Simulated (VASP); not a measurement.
OSZICAR of a VASP run on ZnF₂ (rutile):

### OSZICAR
```
       N       E                     dE             d eps       ncg     rms          rms(c)
DAV:   1     0.679112433013E+03    0.67911E+03   -0.31345E+04  1528   0.277E+03
DAV:   2     0.475245430502E+02   -0.63159E+03   -0.60708E+03  1672   0.625E+02
DAV:   3    -0.223992790305E+02   -0.69924E+02   -0.69544E+02  1677   0.212E+02
DAV:   4    -0.239778219078E+02   -0.15785E+01   -0.15767E+01  1726   0.339E+01
DAV:   5    -0.239912633881E+02   -0.13441E-01   -0.13441E-01  1733   0.311E+00    0.219E+01
DAV:   6    -0.213063652029E+02    0.26849E+01   -0.77136E+00  2513   0.406E+01    0.140E+01
DAV:   7    -0.213933626687E+02   -0.86997E-01   -0.19338E+00  1558   0.107E+01    0.715E+00
DAV:   8    -0.214005764762E+02   -0.72138E-02   -0.34327E-01  2286   0.133E+01    0.105E+00
DAV:   9    -0.213791158744E+02    0.21461E-01   -0.93600E-02  2441   0.103E+01    0.257E-01
DAV:  10    -0.213816128065E+02   -0.24969E-02   -0.26000E-02  2170   0.171E+00    0.178E-01
DAV:  11    -0.213811848538E+02    0.42795E-03   -0.21472E-03  2353   0.123E+00    0.478E-02
DAV:  12    -0.213812869326E+02   -0.10208E-03   -0.62695E-04  1647   0.221E-01    0.251E-02
DAV:  13    -0.213812791564E+02    0.77763E-05   -0.24650E-05  2192   0.926E-02    0.144E-02
DAV:  14    -0.213812769951E+02    0.21613E-05   -0.15552E-05  1735   0.369E-02    0.270E-03
DAV:  15    -0.213812767974E+02    0.19769E-06   -0.64380E-07  1059   0.274E-02
   1 F= -.53681802E+01 E0= -.53681802E+01  d E =-.536818E+01
```

Question: Which electronic solver shows in the log?

Answer: It is blocked Davidson (ALGO = Normal, or the opening steps of other solvers). The INCAR had ALGO = Normal.

Question: Can the final energy be trusted as converged?

Answer: The run converged. It stopped with EDIFF = 1E-6, NELM = 100, NSW = 40 and EDIFFG = -0.02 after 1 ionic step (PBE GGA, plane waves, VASP's PBE PAW potentials (set 64)).

The compound is ZnF2 in the rutile structure. This run relaxes it under an external pressure of 45 GPa (PSTRESS = 450), so F in the last line is the enthalpy, -5.368 eV, which includes the pressure–volume term. The energy itself is that of the last electronic step, -21.381 eV.
